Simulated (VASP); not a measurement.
# A VASP study of LaCrGe3 (r2SCAN + U): structure first, properties next, part 4 of 6

Aim: relax LaCrGe3 with r2SCAN + U, compute its properties on that cell and hold them against experiment. The start is a cell from a database of measured crystal structures.

VASP 6.6.1; r2SCAN, DFT+U (Cr d 5 eV), spin-polarised from a ferromagnetic start; plane waves and PAW (La, Cr_pv, Ge_d).

Still holding for the runs below: The magnetic state follows from one typed start and may not be the lowest. The k-mesh is coarse for a metal. A U on the itinerant d states of such a compound is hard to justify; it moves the bands at the Fermi level and favours large moments.

So far, moment of the cell, from the last line of the log (μB): step 2 (full relaxation (r2SCAN + U)) 6.82; step 3 (second relaxation) 6.81. The relaxed cell has a = 6.326, c = 6.176 Å (conventional setting).

## 4. Single point with fields (r2SCAN + U)

The relaxed cell gets a fresh self-consistent run, on a basis set for its own volume, to fix the density and to check the remaining stress.

Contents of INCAR:

```
SYSTEM = LaCrGe3
PREC = Accurate
ENCUT = 410
EDIFF = 1E-06
NELM = 150
ISMEAR = 0
SIGMA = 0.05
LREAL = .FALSE.
ALGO = Normal
METAGGA = R2SCAN
LASPH = .TRUE.
NBANDS = 89
ISPIN = 2
MAGMOM = 0 0 3 3 0 0 0 0 0 0
LDAU = .TRUE.
LDAUTYPE = 2
LDAUL = -1 2 -1
LDAUU = 0 5 0
LDAUJ = 0 0 0
LDAUPRINT = 1
LMAXMIX = 6
AMIX = 0.2
BMIX = 1E-04
AMIX_MAG = 0.8
BMIX_MAG = 1E-04
LORBIT = 11
LWAVE = .FALSE.
LCHARG = .TRUE.
ISIF = 2
LELF = .TRUE.
LVHAR = .TRUE.
```

Contents of POSCAR:

```
LaCrGe3
1.0
    6.3258938486      0.0000000000      0.0000000000
   -3.1629469244      5.4783847746      0.0000000000
    0.0000000000      0.0000000000      6.1759869103
La Cr Ge
2 2 6
Direct
    0.3333333333      0.6666666667      0.7500000000
    0.6666666667      0.3333333333      0.2500000000
    0.0000000000      0.0000000000      0.0000000000
    0.0000000000      0.0000000000      0.5000000000
    0.2011065696      0.4022131393      0.2500000000
    0.7988934304      0.2011065696      0.7500000000
    0.5977868607      0.7988934304      0.2500000000
    0.7988934304      0.5977868607      0.7500000000
    0.2011065696      0.7988934304      0.2500000000
    0.4022131393      0.2011065696      0.7500000000
```

Contents of KPOINTS:

```
Automatic mesh
0
Gamma
4 4 4
0 0 0
```

The projector-augmented-wave data sets are La, Cr_pv and Ge_d (PBE family, release 64).

The run is started by

```console
$ mpirun -np 8 vasp_std
```

Log:

```text
[banner, memory and clock lines left out]
running    8 mpi-ranks, on    1 nodes
 distrk:  each k-point on    8 cores,    1 groups
 distr:  one band on    1 cores,    8 groups

 POSCAR found type information on POSCAR LaCrGe
 POSCAR found :  3 types and      10 ions
 [... a notice as in an earlier step ...]

 [... a notice as in an earlier step ...]

 LDA part: xc-table for (None), standard interpolation
|                                                                             |
|           W    W    AA    RRRRR   N    N  II  N    N   GGGG   !!!           |
|           W    W   A  A   R    R  NN   N  II  NN   N  G    G  !!!           |
|           W    W  A    A  R    R  N N  N  II  N N  N  G       !!!           |
|           W WW W  AAAAAA  RRRRR   N  N N  II  N  N N  G  GGG   !            |
|           WW  WW  A    A  R   R   N   NN  II  N   NN  G    G                |
|           W    W  A    A  R    R  N    N  II  N    N   GGGG   !!!           |
|                                                                             |
|     The number of bands has been changed from the values supplied in        |
|     The orbitals not found in the WAVECAR file will be initialized with     |
|     random numbers, which is usually adequate. For correlated               |
|     calculations, however, you should redo the groundstate calculation.     |
|     I found NBANDS = 89. Now, NBANDS = 96.                                  |
|                                                                             |

 POSCAR, INCAR and KPOINTS ok, starting setup
 FFT: planning ... GRIDC
 FFT: planning ... GRID_SOFT
 FFT: planning ... GRID
 WAVECAR not read
 entering main loop
       N       E                     dE             d eps       ncg     rms          rms(c)
DAV:   1     0.153466038245E+04    0.15347E+04   -0.43610E+04  5592   0.287E+03
DAV:   2     0.257484357672E+03   -0.12772E+04   -0.11315E+04  4608   0.832E+02
DAV:   3    -0.133361722827E+03   -0.39085E+03   -0.36185E+03  4616   0.256E+02
DAV:   4    -0.187210320902E+03   -0.53849E+02   -0.50727E+02  6048   0.968E+01
DAV:   5    -0.191229406042E+03   -0.40191E+01   -0.39405E+01  7200   0.278E+01    0.269E+01
DAV:   6    -0.178176985535E+03    0.13052E+02   -0.76916E+01  6632   0.320E+01    0.344E+01
DAV:   7    -0.167495521765E+03    0.10681E+02   -0.33165E+01  7224   0.227E+01    0.134E+01
DAV:   8    -0.169785933314E+03   -0.22904E+01   -0.63055E+00  7416   0.635E+00    0.114E+01
DAV:   9    -0.171724095094E+03   -0.19382E+01   -0.17392E+00  6400   0.416E+00    0.797E+00
DAV:  10    -0.171906039948E+03   -0.18194E+00   -0.22103E+00  6256   0.393E+00    0.541E+00
DAV:  11    -0.171758902348E+03    0.14714E+00   -0.54145E-01  5984   0.284E+00    0.395E+00
DAV:  12    -0.171931448428E+03   -0.17255E+00   -0.33326E-01  6280   0.207E+00    0.170E+00
DAV:  13    -0.171974062906E+03   -0.42614E-01   -0.12920E-01  6792   0.961E-01    0.101E+00
DAV:  14    -0.171973466234E+03    0.59667E-03   -0.46457E-02  6536   0.905E-01    0.322E-01
DAV:  15    -0.171974960468E+03   -0.14942E-02   -0.11493E-02  8048   0.288E-01    0.334E-01
DAV:  16    -0.171977413058E+03   -0.24526E-02   -0.30134E-03  6544   0.179E-01    0.168E-01
DAV:  17    -0.171978786917E+03   -0.13739E-02   -0.47772E-03  6856   0.164E-01    0.112E-01
DAV:  18    -0.171978549274E+03    0.23764E-03   -0.85484E-04  7232   0.901E-02    0.611E-02
DAV:  19    -0.171978258963E+03    0.29031E-03   -0.14873E-04  6456   0.500E-02    0.583E-02
DAV:  20    -0.171978265964E+03   -0.70005E-05   -0.89773E-04  6136   0.624E-02    0.436E-02
DAV:  21    -0.171978604955E+03   -0.33899E-03   -0.63223E-04  6800   0.394E-02    0.652E-02
DAV:  22    -0.171978179250E+03    0.42571E-03   -0.18018E-03  5976   0.830E-02    0.249E-02
DAV:  23    -0.171978167943E+03    0.11306E-04   -0.25911E-04  6480   0.195E-02    0.154E-02
DAV:  24    -0.171978137020E+03    0.30924E-04   -0.14357E-05  6088   0.801E-03    0.150E-02
DAV:  25    -0.171978084811E+03    0.52209E-04   -0.13336E-05  6240   0.852E-03    0.165E-02
DAV:  26    -0.171978046351E+03    0.38460E-04   -0.76388E-06  5392   0.592E-03    0.186E-02
DAV:  27    -0.171978039092E+03    0.72588E-05   -0.15724E-06  4360   0.368E-03    0.203E-02
DAV:  28    -0.171978035982E+03    0.31097E-05   -0.11074E-06  3736   0.328E-03    0.212E-02
DAV:  29    -0.171978031916E+03    0.40661E-05   -0.38951E-07  2984   0.272E-03    0.219E-02
DAV:  30    -0.171978030607E+03    0.13086E-05   -0.25781E-07  2912   0.250E-03    0.222E-02
DAV:  31    -0.171978031763E+03   -0.11558E-05   -0.13776E-07  2768   0.201E-03    0.217E-02
DAV:  32    -0.171978030163E+03    0.16003E-05   -0.18411E-07  2760   0.181E-03    0.222E-02
DAV:  33    -0.171978032626E+03   -0.24627E-05   -0.12093E-07  2960   0.236E-03    0.208E-02
DAV:  34    -0.171978035798E+03   -0.31723E-05   -0.61308E-07  3464   0.241E-03    0.194E-02
DAV:  35    -0.171978042735E+03   -0.69367E-05   -0.21590E-06  4088   0.379E-03    0.170E-02
DAV:  36    -0.171978046849E+03   -0.41145E-05   -0.81199E-07  3592   0.255E-03    0.160E-02
DAV:  37    -0.171978046758E+03    0.90702E-07   -0.16746E-07  2664   0.179E-03
   1 F= -.17197805E+03 E0= -.17197445E+03  d E =-.719379E-02  mag=     6.8112
```

Wall time 9.6 min (8 MPI ranks of AMD EPYC 7R43, shared host); peak memory 1.4 GiB.

Parts of OUTCAR (step 4):

```text
  LATTYP: Found a hexagonal cell.
 ALAT       =     6.3258938486
 C/A-ratio  =     0.9763026472

 Found     12 irreducible k-points:

   k-points           NKPTS =     12   k-points in BZ     NKDIM =     12   number of bands    NBANDS=     96

   ENCUT  =  410.0 eV  30.13 Ry    5.49 a.u.  10.44 10.44 10.20*2*pi/ulx,y,z

   NELECT =     130.0000    total number of electrons

atom =   3  type =  2  l = 2

 onsite density matrix

spin component  1

  0.8043  0.0000  0.0000  0.0560  0.0000
  0.0000  0.8123  0.0000 -0.0000  0.0560
  0.0000  0.0000  0.8757  0.0000  0.0000
  0.0560 -0.0000  0.0000  0.8123 -0.0000
  0.0000  0.0560  0.0000 -0.0000  0.8043

spin component  2

  0.0345 -0.0000  0.0000 -0.0166 -0.0000
 -0.0000  0.0381 -0.0000 -0.0000 -0.0166
  0.0000 -0.0000  0.0158 -0.0000  0.0000
 -0.0166 -0.0000 -0.0000  0.0381  0.0000
 -0.0000 -0.0166  0.0000  0.0000  0.0345

 occupancies and eigenvectors

  o =  0.0158  v =  0.0000  0.0000  0.0000  0.0000  0.0000 -0.0000 -0.0000  1.0000 -0.0000 -0.0000      0.0000  0.0000  0.0000  0.0000  0.0000  0.0000  0.0000  0.0000  0.0000  0.0000
  o =  0.0197  v =  0.0000  0.0000  0.0000  0.0000  0.0000 -0.6580 -0.3120 -0.0000 -0.5907 -0.3475      0.0000  0.0000  0.0000  0.0000  0.0000  0.0000  0.0000  0.0000  0.0000  0.0000
  o =  0.0197  v =  0.0000  0.0000  0.0000  0.0000  0.0000 -0.3475  0.5907  0.0000 -0.3120  0.6580      0.0000  0.0000  0.0000  0.0000  0.0000  0.0000  0.0000  0.0000  0.0000  0.0000
  o =  0.0530  v =  0.0000  0.0000  0.0000  0.0000  0.0000 -0.5912  0.3464 -0.0000  0.6586 -0.3110      0.0000  0.0000  0.0000  0.0000  0.0000  0.0000  0.0000  0.0000  0.0000  0.0000
  o =  0.0530  v =  0.0000  0.0000  0.0000  0.0000  0.0000  0.3110  0.6586 -0.0000 -0.3464 -0.5912      0.0000  0.0000  0.0000  0.0000  0.0000  0.0000  0.0000  0.0000  0.0000  0.0000
  o =  0.7521  v =  0.6476 -0.3174 -0.0000 -0.6032  0.3407  0.0000  0.0000  0.0000  0.0000  0.0000      0.0000  0.0000  0.0000  0.0000  0.0000  0.0000  0.0000  0.0000  0.0000  0.0000
  o =  0.7521  v =  0.3407  0.6032  0.0000 -0.3174 -0.6476  0.0000  0.0000  0.0000  0.0000  0.0000      0.0000  0.0000  0.0000  0.0000  0.0000  0.0000  0.0000  0.0000  0.0000  0.0000
  o =  0.8645  v =  0.6032  0.3408 -0.0000  0.6475  0.3174  0.0000  0.0000  0.0000  0.0000  0.0000      0.0000  0.0000  0.0000  0.0000  0.0000  0.0000  0.0000  0.0000  0.0000  0.0000
  o =  0.8645  v =  0.3174 -0.6475  0.0000  0.3408 -0.6032  0.0000  0.0000  0.0000  0.0000  0.0000      0.0000  0.0000  0.0000  0.0000  0.0000  0.0000  0.0000  0.0000  0.0000  0.0000
  o =  0.8757  v =  0.0000  0.0000  1.0000  0.0000  0.0000  0.0000  0.0000  0.0000  0.0000  0.0000      0.0000  0.0000  0.0000  0.0000  0.0000  0.0000  0.0000  0.0000  0.0000  0.0000

atom =   4  type =  2  l = 2

 onsite density matrix

spin component  1

  0.8043 -0.0000  0.0000 -0.0560  0.0000
 -0.0000  0.8123 -0.0000 -0.0000 -0.0560
  0.0000 -0.0000  0.8757 -0.0000  0.0000
 -0.0560 -0.0000 -0.0000  0.8123  0.0000
  0.0000 -0.0560  0.0000  0.0000  0.8043

spin component  2

  0.0345  0.0000  0.0000  0.0166 -0.0000
  0.0000  0.0381  0.0000 -0.0000  0.0166
  0.0000  0.0000  0.0158  0.0000  0.0000
  0.0166 -0.0000  0.0000  0.0381 -0.0000
 -0.0000  0.0166  0.0000 -0.0000  0.0345

 occupancies and eigenvectors

  o =  0.0158  v =  0.0000  0.0000  0.0000  0.0000  0.0000 -0.0000  0.0000  1.0000  0.0000 -0.0000      0.0000  0.0000  0.0000  0.0000  0.0000  0.0000  0.0000  0.0000  0.0000  0.0000
  o =  0.0197  v =  0.0000  0.0000  0.0000  0.0000  0.0000 -0.6573  0.3133 -0.0000  0.5900 -0.3490      0.0000  0.0000  0.0000  0.0000  0.0000  0.0000  0.0000  0.0000  0.0000  0.0000
  o =  0.0197  v =  0.0000  0.0000  0.0000  0.0000  0.0000 -0.3490 -0.5900  0.0000  0.3133  0.6573      0.0000  0.0000  0.0000  0.0000  0.0000  0.0000  0.0000  0.0000  0.0000  0.0000
  o =  0.0530  v =  0.0000  0.0000  0.0000  0.0000  0.0000 -0.5907 -0.3474 -0.0000 -0.6581 -0.3119      0.0000  0.0000  0.0000  0.0000  0.0000  0.0000  0.0000  0.0000  0.0000  0.0000
  o =  0.0530  v =  0.0000  0.0000  0.0000  0.0000  0.0000  0.3119 -0.6581 -0.0000  0.3474 -0.5907      0.0000  0.0000  0.0000  0.0000  0.0000  0.0000  0.0000  0.0000  0.0000  0.0000
  o =  0.7521  v =  0.6475  0.3175 -0.0000  0.6031  0.3408  0.0000  0.0000  0.0000  0.0000  0.0000      0.0000  0.0000  0.0000  0.0000  0.0000  0.0000  0.0000  0.0000  0.0000  0.0000
  o =  0.7521  v =  0.3408 -0.6031  0.0000  0.3175 -0.6475  0.0000  0.0000  0.0000  0.0000  0.0000      0.0000  0.0000  0.0000  0.0000  0.0000  0.0000  0.0000  0.0000  0.0000  0.0000
  o =  0.8645  v =  0.6031 -0.3408 -0.0000 -0.6475  0.3175  0.0000  0.0000  0.0000  0.0000  0.0000      0.0000  0.0000  0.0000  0.0000  0.0000  0.0000  0.0000  0.0000  0.0000  0.0000
  o =  0.8645  v =  0.3175  0.6475  0.0000 -0.3408 -0.6031  0.0000  0.0000  0.0000  0.0000  0.0000      0.0000  0.0000  0.0000  0.0000  0.0000  0.0000  0.0000  0.0000  0.0000  0.0000
  o =  0.8757  v =  0.0000 -0.0000  1.0000 -0.0000  0.0000  0.0000  0.0000  0.0000  0.0000  0.0000      0.0000  0.0000  0.0000  0.0000  0.0000  0.0000  0.0000  0.0000  0.0000  0.0000

 E-fermi :   7.4840

 spin component 1
 k-point     1 :       0.0000    0.0000    0.0000
  band No.  band energies     occupation
    ...
     66       6.1026      1.00000
     67       6.1026      1.00000
     68       6.9312      1.00000
     69       7.2723      1.00000
     70       7.2723      1.00000
     71       7.6529      0.00000
     72       7.6529      0.00000
     73       8.9983      0.00000
     74       9.4748      0.00000
     75       9.4781      0.00000
    ...

 k-point     2 :       0.2500    0.0000    0.0000
  band No.  band energies     occupation
    ...
     66       5.5377      1.00000
     67       5.9282      1.00000
     68       7.1795      1.00000
     69       7.4406      0.89007
     70       7.4777      0.57028
     71       8.1734      0.00000
     72       8.2339      0.00000
     73       8.6981      0.00000
     74       9.1899      0.00000
     75       9.5856      0.00000
    ...

 k-point     3 :       0.5000    0.0000    0.0000
  band No.  band energies     occupation
    ...
     63       5.0013      1.00000
     64       5.0653      1.00000
     65       5.0944      1.00000
     66       5.8949      1.00000
     67       5.9160      1.00000
     68       7.5076      0.25254
     69       7.5547      0.02268
     70       7.8245      0.00000
     71       8.5795      0.00000
     72       8.7851      0.00000
    ...

 k-point     4 :       0.2500    0.2500    0.0000
  band No.  band energies     occupation
    ...
     64       5.1866      1.00000
     65       5.5780      1.00000
     66       5.7269      1.00000
     67       5.9382      1.00000
     68       7.1232      1.00000
     69       7.8504      0.00000
     70       7.9993      0.00000
     71       8.1936      0.00000
     72       8.3687      0.00000
     73       8.4453      0.00000
    ...

  Total        0.0278861      0.0278861     -0.0444834     -0.0000000      0.0000000      0.0000000
  in kB        0.2087458      0.2087458     -0.3329875     -0.0000000      0.0000000      0.0000000
  external PRESSURE =       0.0281680 kB  Pullay stress =       0.0000000 kB

  energy-cutoff  :      410.00
  volume of cell :      214.03
      direct lattice vectors                 reciprocal lattice vectors
     6.325893849  0.000000000  0.000000000     0.158080427  0.091267777  0.000000000
    -3.162946924  5.478384775  0.000000000     0.000000000  0.182535554  0.000000000
     0.000000000  0.000000000  6.175986910     0.000000000  0.000000000  0.161917442

 POSITION                                       TOTAL-FORCE (eV/Angst)
 -----------------------------------------------------------------------------------
     -0.00000      3.65226      4.63199         0.000000      0.000000      0.000000
      3.16295      1.82613      1.54400         0.000000      0.000000      0.000000
      0.00000      0.00000      0.00000         0.000000      0.000000      0.000000
      0.00000      0.00000      3.08799         0.000000      0.000000      0.000000
     -0.00000      2.20348      1.54400         0.000000     -0.001485     -0.000000
      4.41763      1.10174      4.63199         0.001286     -0.000743      0.000000
      1.25468      4.37665      1.54400         0.001286      0.000743      0.000000
      3.16295      3.27491      4.63199        -0.000000      0.001485      0.000000
     -1.25468      4.37665      1.54400        -0.001286      0.000743      0.000000
      1.90827      1.10174      4.63199        -0.001286     -0.000743      0.000000
 -----------------------------------------------------------------------------------
    total drift:                               -0.000000      0.000000      0.000000

  FREE ENERGIE OF THE ION-ELECTRON SYSTEM (eV)
  ---------------------------------------------------
  free  energy   TOTEN  =      -171.9780467585 eV

  energy  without entropy=     -171.9708529653  energy(sigma->0) =     -171.97444986

 total charge
# of ion       s       p       d       f       tot
--------------------------------------------------
    1        1.979   5.667   0.669   0.159   8.474
    2        1.979   5.667   0.669   0.159   8.474
    3        0.265   6.183   4.247   0.000  10.695
    4        0.265   6.183   4.247   0.000  10.695
    5        1.140   1.249  10.010   0.000  12.399
    6        1.140   1.249  10.010   0.000  12.399
    7        1.140   1.249  10.010   0.000  12.399
    8        1.140   1.249  10.010   0.000  12.399
    9        1.140   1.249  10.010   0.000  12.399
   10        1.140   1.249  10.010   0.000  12.399
--------------------------------------------------
tot         11.329  31.196  69.891   0.318 112.734

 magnetization (x)
# of ion       s       p       d       f       tot
--------------------------------------------------
    1       -0.004  -0.007  -0.090  -0.037  -0.137
    2       -0.004  -0.007  -0.090  -0.037  -0.137
    3        0.046   0.042   3.933   0.000   4.020
    4        0.046   0.042   3.933   0.000   4.020
    5       -0.016  -0.108   0.007   0.000  -0.117
    6       -0.016  -0.108   0.007   0.000  -0.117
    7       -0.016  -0.108   0.007   0.000  -0.117
    8       -0.016  -0.108   0.007   0.000  -0.117
    9       -0.016  -0.108   0.007   0.000  -0.117
   10       -0.016  -0.108   0.007   0.000  -0.117
--------------------------------------------------
tot         -0.015  -0.578   7.730  -0.073   7.064

[... 4 parts as in an earlier step ...]

[... 10 further parts left out ...]
```

With spin, VASP writes an ELF for each channel.

This step gave:

- SCF cycles: 37
- bands: 96
- free energy (TOTEN): -171.9780 eV
- energy at zero smearing: -171.9744 eV
- pressure: 0.002817 GPa
- moment of the cell, from the last line of the log: 6.811 μB

Valence electrons inside each PAW sphere by angular momentum. Sphere charges, by row:

```csv
atom,s (e),p (e),d (e),f (e),tot (e)
La1,1.979,5.667,0.669,0.159,8.474
La2,1.979,5.667,0.669,0.159,8.474
Cr3,0.265,6.183,4.247,0,10.7
Cr4,0.265,6.183,4.247,0,10.7
Ge5,1.14,1.249,10.01,0,12.4
Ge6,1.14,1.249,10.01,0,12.4
Ge7,1.14,1.249,10.01,0,12.4
Ge8,1.14,1.249,10.01,0,12.4
Ge9,1.14,1.249,10.01,0,12.4
Ge10,1.14,1.249,10.01,0,12.4
```

Spin density in the ab plane at fractional z = 0.250, with atoms of La and Ge within 0.2 Å of it.

Values in e/Å³, 10 rows by 16 columns, each cell a mean:
```
 0.038  0.014 -0.015 -0.030 -0.029 -0.021 -0.004  0.004  0.002 -0.012 -0.024 -0.036 -0.026  0.001  0.027  0.044
-0.005 -0.027 -0.014  0.023  0.003 -0.002  0.003  0.004 -0.001  0.011  0.022 -0.028 -0.026 -0.003  0.011  0.010
-0.031 -0.028  0.003  0.007 -0.001 -0.009 -0.009 -0.001  0.000  0.005 -0.012 -0.034 -0.021 -0.010 -0.008 -0.017
-0.018 -0.008  0.002  0.000 -0.010 -0.015 -0.007  0.003  0.000 -0.012 -0.021 -0.019 -0.013 -0.011 -0.014 -0.019
 0.000  0.005  0.005  0.001 -0.001  0.000  0.004  0.005  0.002 -0.005 -0.011 -0.009 -0.005 -0.010 -0.010 -0.006
-0.006 -0.010 -0.002  0.020  0.002 -0.012 -0.007 -0.004 -0.005 -0.014 -0.020 -0.010 -0.014 -0.018 -0.008 -0.004
-0.029 -0.030 -0.001  0.001 -0.026 -0.027 -0.016 -0.010 -0.010 -0.018 -0.035 -0.029 -0.016 -0.013 -0.012 -0.018
-0.023 -0.025 -0.025 -0.025 -0.022 -0.016 -0.011 -0.007 -0.004 -0.018 -0.024 -0.006 -0.004 -0.010 -0.014 -0.019
 0.015  0.017  0.010 -0.001 -0.009 -0.012 -0.012 -0.010 -0.010 -0.013 -0.012 -0.012 -0.012 -0.010 -0.004  0.005
 0.052  0.040  0.016 -0.006 -0.021 -0.023 -0.015 -0.005 -0.001 -0.006 -0.016 -0.024 -0.021 -0.006  0.016  0.040
```
Columns run along a (6.3 Å), rows up along b (6.3 Å). Atoms in or near the plane, at fractional coordinates: La at (0.67, 0.33), Ge at (0.20, 0.40), Ge at (0.60, 0.80), Ge at (0.20, 0.80).

Electrostatic potential energy in the ab plane at fractional z = 0.250, with atoms of La and Ge within 0.2 Å of it. With pseudopotentials it is smooth inside the atoms' cores, unlike the true potential.

Values in eV, 10 rows by 16 columns, each cell a mean:
```
  0  -1  -7 -21 -29 -21  -5  -1  -4 -17 -28 -25 -10  -1   0   0
 -1 -16 -43 -56 -52 -30  -6  -9 -35 -54 -55 -39 -11   0   1   1
 -7 -33 -50 -49 -32  -9  -5 -25 -47 -51 -39 -15  -1   2   2   0
 -4 -14 -17 -12  -5  -3  -4 -11 -17 -13  -5  -1  -1  -1  -1  -1
  0  -1  -9 -23 -31 -23  -6  -1   0  -2  -7 -13 -16 -12  -6  -2
 -2 -17 -44 -57 -52 -30  -5  -1  -6 -22 -53 -69 -65 -31  -9  -2
 -7 -33 -49 -48 -30  -7  -2  -6 -26 -70 -77 -77 -65 -21  -5  -1
 -3 -13 -16  -9  -1   0  -2 -11 -37 -68 -67 -50 -19  -4   0   0
  0   0   0   1   2   1  -2  -7 -13 -18 -14  -6  -1   1   2   1
  0   0   1   1   0  -1  -2  -1  -1  -2  -2  -2   0   1   1   0
```
Columns run along a (6.3 Å; values clipped at the 3rd and 97th percentile), rows up along b (6.3 Å). Atoms in or near the plane, at fractional coordinates: La at (0.67, 0.33), Ge at (0.20, 0.40), Ge at (0.60, 0.80), Ge at (0.20, 0.80).

ELF of up spins in the ab plane at fractional z = 0.250, with atoms of La and Ge within 0.2 Å of it. It is the smooth field of the valence electrons, not physical close to the nuclei.

Ten even steps from '0' (0.07) to '9' (0.87), each cell a mean:
```
124555567655555421
245433567643355421
454212566421255312
552213555211254213
542124444212453114
554444344445530014
556554455554200003
577644467642123202
576433567413688621
564102564148999831
552113541489789822
542124522895279613
554455304995599304
555553006999994014
444431005999840013
222210002454200012
111123211111122211
112345544344554321
```
Columns run along a (6.3 Å), rows up along b (6.3 Å). Atoms in or near the plane, at fractional coordinates: La at (0.67, 0.33), Ge at (0.20, 0.40), Ge at (0.60, 0.80), Ge at (0.20, 0.80).

In this run the pressure is 0.00 GPa, small enough to go on.

[end of part 4 of 6]

[Lines on the potential files, build, host, timing and source positions are cut from VASP's logs without a mark.]

[Logs are printed without paths, hosts, clocks, repeated set-up lines and the standing remarks that a program may print on its own settings, such as how far it seeks lower states.]

[Hosts, paths, dates, database ids (printed as entryN), source tags and the programs' standing remarks are cut or masked in the printed files.]

[A measured line is paired with the nearest computed mode of its activity, which favours agreement.]

[In band tables of VASP the shares of atoms and orbitals are scaled to a sum of 1 inside the atoms' spheres.]
